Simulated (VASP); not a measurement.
# AlCr2F4 (Fd-3m) in VASP: single point with PBEsol

Aim: the single point of AlCr2F4 with PBEsol.

Program: VASP 6.6.1. These are calculated values, not measurements. Logs are shortened: lines on timing, memory, paths and dates and some standing lists are left out, and cuts for length are marked.

## (1) Starting point

It takes space group Fd-3m (No. 227, cubic). The conventional cell has a = 8.630 Å, b = 8.630 Å, c = 8.630 Å, α = 90.00°, β = 90.00°, γ = 90.00°. Al (site symmetry -43m) has 4 F at 1.88 Å as nearest neighbours. Around Cr (site symmetry -3m) lie 6 F at 2.15 Å. F (site symmetry 3m) is surrounded by 1 Al at 1.88 Å and 3 Cr at 2.15 Å.

The cell was built by a generator and needn't be a form met in nature.

## (2) Single point, PBEsol

Contents of INCAR:

```
SYSTEM = AlCr2F4
PREC = Accurate
ENCUT = 520
EDIFF = 1E-7
ISMEAR = 1
SIGMA = 0.1024
LREAL = .FALSE.
LASPH = .TRUE.
NELM = 100
ALGO = Fast
ISIF = 2
LWAVE = .FALSE.
LCHARG = .FALSE.
GGA = PS
NBANDS = 68
```

Contents of KPOINTS:

```
regular mesh
0
G
  7 7 7
  0 0 0
```

Contents of POSCAR:

```
AlCr2F4
1.0
    0.0000000000      4.3149627500      4.3149627500
    4.3149627500      0.0000000000      4.3149627500
    4.3149627500      4.3149627500      0.0000000000
Al Cr F
2 4 8
Direct
    0.0000000000      0.0000000000      0.0000000000
    0.2500000000      0.2500000000      0.2500000000
    0.6250000000      0.6250000000      0.6250000000
    0.1250000000      0.6250000000      0.6250000000
    0.6250000000      0.6250000000      0.1250000000
    0.6250000000      0.1250000000      0.6250000000
    0.3760000000      0.3760000000      0.3760000000
    0.3780000000      0.8740000000      0.8740000000
    0.3760000000      0.3760000000      0.8720000000
    0.8740000000      0.3780000000      0.8740000000
    0.8720000000      0.3760000000      0.3760000000
    0.8740000000      0.8740000000      0.8740000000
    0.3760000000      0.8720000000      0.3760000000
    0.8740000000      0.8740000000      0.3780000000
```

Potentials or basis: VASP PAW PBE potentials, release 64 (Al, Cr_pv, F).

On the command line:

```sh
$ cat potpaw_PBE.64/Al/POTCAR potpaw_PBE.64/Cr_pv/POTCAR potpaw_PBE.64/F/POTCAR > POTCAR
$ mpirun -np 1 vasp_std > vasp.out
```

OUTCAR:

```text
SYSTEM = AlCr2F4
   PREC = Accurate
   ENCUT = 520
   EDIFF = 1E-7
   ISMEAR = 1
   LREAL = .FALSE.
   LASPH = .TRUE.
   NELM = 100
   ISIF = 2
   GGA = PS

 ion  position               nearest neighbor table
   1  0.000  0.000  0.000-  12 1.88  10 1.88   8 1.88  14 1.88
   2  0.250  0.250  0.250-   7 1.88   9 1.88  11 1.88  13 1.88
   3  0.625  0.625  0.625-   8 2.15  10 2.15  11 2.15  13 2.15   9 2.15  14 2.15   4 3.05   5 3.05
                             6 3.05   5 3.05   6 3.05   4 3.05
   4  0.125  0.625  0.625-   9 2.15  10 2.15  13 2.15  14 2.15   7 2.15  12 2.15   3 3.05   5 3.05
                             6 3.05   3 3.05   5 3.05   6 3.05
   5  0.625  0.625  0.125-   8 2.15  10 2.15  11 2.15  13 2.15  12 2.15   7 2.15   3 3.05   3 3.05
                             4 3.05   6 3.05   6 3.05   4 3.05
   6  0.625  0.125  0.625-   8 2.15   9 2.15  11 2.15  14 2.15  12 2.15   7 2.15   3 3.05   5 3.05
                             3 3.05   4 3.05   5 3.05   4 3.05
   7  0.376  0.376  0.376-   2 1.88   4 2.15   5 2.15   6 2.15
   8  0.378  0.874  0.874-   1 1.88   5 2.15   6 2.15   3 2.15
   9  0.376  0.376  0.872-   2 1.88   4 2.15   6 2.15   3 2.15
  10  0.874  0.378  0.874-   1 1.88   4 2.15   5 2.15   3 2.15
  11  0.872  0.376  0.376-   2 1.88   5 2.15   6 2.15   3 2.15
  12  0.874  0.874  0.874-   1 1.88   4 2.15   5 2.15   6 2.15
  13  0.376  0.872  0.376-   2 1.88   4 2.15   5 2.15   3 2.15
  14  0.874  0.874  0.378-   1 1.88   4 2.15   6 2.15   3 2.15

  LATTYP: Found a face centered cubic cell.
 ALAT       =     8.6299255000

  Lattice vectors:

 A1 = (   0.0000000000,   4.3149627500,   4.3149627500)
 A2 = (   4.3149627500,   0.0000000000,   4.3149627500)
 A3 = (   4.3149627500,   4.3149627500,   0.0000000000)

Analysis of symmetry for initial positions (statically):
=====================================================================
 Subroutine PRICEL returns:
 Original cell was already a primitive cell.

 Routine SETGRP: Setting up the symmetry group for a
 face centered cubic supercell.

 Subroutine GETGRP returns: Found 48 space group operations
 (whereof 24 operations were pure point group operations)
 out of a pool of 48 trial point group operations.

The static configuration has the point symmetry T_d .
 The point group associated with its full space group is O_h .

Analysis of symmetry for dynamics (positions and initial velocities):
=====================================================================
 Subroutine PRICEL returns:
 Original cell was already a primitive cell.

 Routine SETGRP: Setting up the symmetry group for a
 face centered cubic supercell.

 Subroutine GETGRP returns: Found 48 space group operations
 (whereof 24 operations were pure point group operations)
 out of a pool of 48 trial point group operations.

The dynamic configuration has the point symmetry T_d .
 The point group associated with its full space group is O_h .

 Subroutine INISYM returns: Found 48 space group operations
 (whereof 24 operations are pure point group operations),
 and found     1 'primitive' translations

----------------------------------------------------------------------------------------

                                     Primitive cell

  volume of cell :     160.6798

  direct lattice vectors                    reciprocal lattice vectors
     0.000000000  4.314962750  4.314962750    -0.115875855  0.115875855  0.115875855
     4.314962750  0.000000000  4.314962750     0.115875855 -0.115875855  0.115875855
     4.314962750  4.314962750  0.000000000     0.115875855  0.115875855 -0.115875855

  length of vectors
     6.102278842  6.102278842  6.102278842     0.200702869  0.200702869  0.200702869

  position of ions in fractional coordinates (direct lattice)
     0.000000000  0.000000000  0.000000000
     0.250000000  0.250000000  0.250000000
     0.625000000  0.625000000  0.625000000
     0.125000000  0.625000000  0.625000000
     0.625000000  0.625000000  0.125000000
     0.625000000  0.125000000  0.625000000
     0.376000000  0.376000000  0.376000000
     0.378000000  0.874000000  0.874000000
     0.376000000  0.376000000  0.872000000
     0.874000000  0.378000000  0.874000000
     0.872000000  0.376000000  0.376000000
     0.874000000  0.874000000  0.874000000
     0.376000000  0.872000000  0.376000000
     0.874000000  0.874000000  0.378000000

  ion indices of the primitive-cell ions
   primitive index   ion index
                 1           1
                 2           2
                 3           3
                 4           4
                 5           5
                 6           6
                 7           7
                 8           8
                 9           9
                10          10
                11          11
                12          12
                13          13
                14          14

----------------------------------------------------------------------------------------

 KPOINTS: regular mesh

Automatic generation of k-mesh.
 Grid dimensions read from file:
 generate k-points for:    7    7    7

 Generating k-lattice:

  Cartesian coordinates                     Fractional coordinates (reciprocal lattice)
    -0.016553694  0.016553694  0.016553694     0.142857143  0.000000000  0.000000000
     0.016553694 -0.016553694  0.016553694     0.000000000  0.142857143  0.000000000
     0.016553694  0.016553694 -0.016553694     0.000000000  0.000000000  0.142857143

  Length of vectors
     0.028671838  0.028671838  0.028671838

  Shift w.r.t. Gamma in fractional coordinates (k-lattice)
     0.000000000  0.000000000  0.000000000

 Subroutine IBZKPT returns following result:
 ===========================================

 Found     20 irreducible k-points:

 Following reciprocal coordinates:
            Coordinates               Weight
  0.000000  0.000000  0.000000      1.000000
  0.142857  0.000000  0.000000      8.000000
  0.285714  0.000000  0.000000      8.000000
  0.428571  0.000000  0.000000      8.000000
  0.142857  0.142857  0.000000      6.000000
  0.285714  0.142857  0.000000     24.000000
[... 12 lines left out ...]
 -0.428571  0.428571  0.142857     24.000000
 -0.285714  0.428571  0.142857     24.000000
   k-points           NKPTS =     20   k-points in BZ     NKDIM =     20   number of bands    NBANDS=     68
   number of dos      NEDOS =    301   number of ions     NIONS =     14
   total plane-waves  NPLWV = 110592
   dimension x,y,z NGX =    48 NGY =   48 NGZ =   48
   dimension x,y,z NGXF=    96 NGYF=   96 NGZF=   96
   ions per type =               2   4   8
   NGX,Y,Z   is equivalent  to a cutoff of  13.08, 13.08, 13.08 a.u.
   NGXF,Y,Z  is equivalent  to a cutoff of  26.15, 26.15, 26.15 a.u.
 SYSTEM =  AlCr2F4
   PREC   = accura    normal or accurate (medium, high low for compatibility)
   ISTART =      0    job   : 0-new  1-cont  2-samecut
   ICHARG =      2    charge: 1-file 2-atom 10-const
   ISPIN  =      1    spin polarized calculation?
   LNONCOLLINEAR =      F non collinear calculations
   LSORBIT =      F    spin-orbit coupling
   LASPH  =      T    aspherical Exc in radial PAW
   ENCUT  =  520.0 eV  38.22 Ry    6.18 a.u.  11.35 11.35 11.35*2*pi/ulx,y,z
   NELM   =    100;   NELMIN=  2; NELMDL= -5     # of ELM steps
   EDIFF  = 0.1E-06   stopping-criterion for ELM
   LREAL  =      F    real-space projection
   EDIFFG = 0.1E-05   stopping-criterion for IOM
   NSW    =      0    number of steps for IOM
   IBRION =     -1    ionic relax: 0-MD 1-quasi-New 2-CG
   NFREE  =      0    steps in history (QN), initial steepest desc. (CG)
   ISIF   =      2    stress and relaxation
   ISYM   =      2    0-nonsym 1-usesym 2-fastsym
   POTIM  = 0.5000    time-step for ionic-motion
   TEBEG  =    0.0;   TEEND  =   0.0 temperature during run
   PSTRESS=    0.0 pullay stress
   NELECT =     110.0000    total number of electrons
   NUPDOWN=      -1.0000    fix difference up-down
   EMIN   =  10.00;   EMAX   =-10.00  energy-range for DOS
   EFERMI =   0.00;   METHOD = LEGACY
   ISMEAR =     1;   SIGMA  =   0.10  broadening in eV -4-tet -1-fermi 0-gaus
   EFERMI_NEDOS =   21; number of points for ismear=-14 and -15
   IALGO  =     68    algorithm
   IMIX   =      4    mixing-type and parameters
     AMIX     =   0.40;   BMIX     =  1.00
     AMIX_MAG =   1.60;   BMIX_MAG =  1.00
  volume/ion in A,a.u.               =      11.48        77.45
  Fermi-wavevector in a.u.,A,eV,Ry     =   1.442842  2.726575 28.324501  2.081792
  Thomas-Fermi vector in A             =   2.561316
   LORBIT       =      0    0 simple, 1 ext, 2 COOP (PROOUT), +10 PAW based schemes
   GGA     = PS    functional components
   LHFCALC =     F    Hartree Fock is set to
   AEXX    =    0.0000 exact exchange contribution
   IVDW    =     0    specifies the selected vdW correction
   LEPSILON=     F    determine dielectric tensor
   LRPA    =     F    only Hartree local field effects (RPA)
 non-spin polarized calculation
 RMM-DIIS sequential band-by-band and
 Methfessel and Paxton  Order N= 1 SIGMA  =   0.10
  energy-cutoff  :      520.00
  volume of cell :      160.68
 maximum number of plane-waves:      4356
 NGX is ok and might be reduce to    48
   NGX = 23   NGY = 23   NGZ = 23

 number of electron     110.0000001 magnetization

 Free energy of the ion-electron system (eV)
  ---------------------------------------------------
  ext. energy  EPLUGINS =         0.00000000
  ---------------------------------------------------
  free energy    TOTEN  =       -75.99663471 eV

  energy without entropy =      -75.98672297  energy(sigma->0) =      -75.99333080

 E-fermi :   7.8715     XC(G=0): -11.2356

 val. band max:        7.8677575753   @ k =  -0.2857   0.4286   0.1429
 cond. band min:       7.8759649754   @ k =   0.2857   0.1429   0.0000
 fundamental gap:      0.0082074002
 Fermi energy:         7.8714994747

 k-point     1 :       0.0000    0.0000    0.0000
  band No.  band energies     occupation
      1     -35.4265      2.00000
      2     -35.3996      2.00000
      3     -35.3996      2.00000
      4     -35.3996      2.00000
      5     -35.3705      2.00000
      6     -35.3705      2.00000
[... 59 lines left out ...]
     66       8.7429     -0.00000
     67       9.9669      0.00000

 k-point     2 :       0.1429    0.0000    0.0000
  band No.  band energies     occupation
      1     -35.4215      2.00000
      2     -35.3978      2.00000
      3     -35.3969      2.00000
      4     -35.3969      2.00000
      5     -35.3697      2.00000
      6     -35.3697      2.00000
[... 59 lines left out ...]
     66       8.9501     -0.00000
     67       9.8601     -0.00000

 k-point     3 :       0.2857    0.0000    0.0000
  band No.  band energies     occupation
      1     -35.4128      2.00000
      2     -35.3907      2.00000
      3     -35.3907      2.00000
      4     -35.3879      2.00000
      5     -35.3666      2.00000
      6     -35.3665      2.00000
[... 1179 lines left out ...]
     66       9.2223     -0.00000
     67       9.3899     -0.00000

 k-point    20 :      -0.2857    0.4286    0.1429
  band No.  band energies     occupation
      1     -35.3888      2.00000
      2     -35.3803      2.00000
      3     -35.3747      2.00000
      4     -35.3745      2.00000
      5     -35.3612      2.00000
      6     -35.3564      2.00000
[... 59 lines left out ...]
     66       9.0812     -0.00000
     67       9.1354     -0.00000
 [bands above 67 left out]

------------------------ aborting loop because EDIFF is reached ----------------------------------------

  FORCE on cell =-STRESS in cart. coord.  units (eV):
  Direction    XX          YY          ZZ          XY          YZ          ZX
  --------------------------------------------------------------------------------------
  -------------------------------------------------------------------------------------
  Total        3.1559824      3.1559824      3.1559824      0.0000000      0.0000000      0.0000000
  in kB       31.4690773     31.4690773     31.4690773      0.0000000      0.0000000      0.0000000
  external PRESSURE =      31.4690773 kB  Pullay stress =       0.0000000 kB

 VOLUME and BASIS-vectors are now :
 -----------------------------------------------------------------------------
  energy-cutoff  :      520.00
  volume of cell :      160.68
      direct lattice vectors                 reciprocal lattice vectors
     0.000000000  4.314962750  4.314962750    -0.115875855  0.115875855  0.115875855
     4.314962750  0.000000000  4.314962750     0.115875855 -0.115875855  0.115875855
     4.314962750  4.314962750  0.000000000     0.115875855  0.115875855 -0.115875855

 POSITION                                       TOTAL-FORCE (eV/Angst)
 -----------------------------------------------------------------------------------
      0.00000      0.00000      0.00000         0.000000      0.000000      0.000000
      2.15748      2.15748      2.15748         0.000000      0.000000      0.000000
      5.39370      5.39370      5.39370         0.000000      0.000000      0.000000
      5.39370      3.23622      3.23622         0.000000      0.000000      0.000000
      3.23622      3.23622      5.39370         0.000000      0.000000      0.000000
      3.23622      5.39370      3.23622         0.000000      0.000000      0.000000
      3.24485      3.24485      3.24485        -0.083300     -0.083300     -0.083300
      7.54255      5.40233      5.40233         0.083300     -0.083300     -0.083300
      5.38507      5.38507      3.24485         0.083300      0.083300     -0.083300
      5.40233      7.54255      5.40233        -0.083300      0.083300     -0.083300
      3.24485      5.38507      5.38507        -0.083300      0.083300      0.083300
      7.54255      7.54255      7.54255         0.083300      0.083300      0.083300
      5.38507      3.24485      5.38507         0.083300     -0.083300      0.083300
      5.40233      5.40233      7.54255        -0.083300     -0.083300      0.083300
 -----------------------------------------------------------------------------------
    total drift:                                0.000000      0.000000      0.000000

  FREE ENERGIE OF THE ION-ELECTRON SYSTEM (eV)
  ---------------------------------------------------
  free  energy   TOTEN  =       -75.9966347094 eV

  energy  without entropy=      -75.9867229749  energy(sigma->0) =      -75.99333080
```

Run time: 11 min. Hardware: 1 thread of AMD EPYC 7R13 (Zen 3), shared host; peak memory 0.38 GiB.

What came out:

```
Free energy            : -75.9966 eV
Pressure               : 3.1 GPa
Largest force          : 0.144 eV/Å
Band gap on the k mesh : none (metal or under the smearing width)
```

Forces on the atoms (eV/Å):
```
Al   0.000  0.000  0.000
Al   0.000  0.000  0.000
Cr   0.000  0.000  0.000
Cr   0.000  0.000  0.000
Cr   0.000  0.000  0.000
Cr   0.000  0.000  0.000
F   -0.083 -0.083 -0.083
F    0.083 -0.083 -0.083
F    0.083  0.083 -0.083
F   -0.083  0.083 -0.083
F   -0.083  0.083  0.083
F    0.083  0.083  0.083
F    0.083 -0.083  0.083
F   -0.083 -0.083  0.083
```

Caveat: the PAW data sets were made with another functional, which shifts forces and pressure a little; the run has no spin polarisation; semilocal functionals often make such compounds metallic where correlation or magnetic order opens a gap, which also shifts bond lengths. Spin polarisation is off, so any magnetic state and its effect on volume and gap are missing.
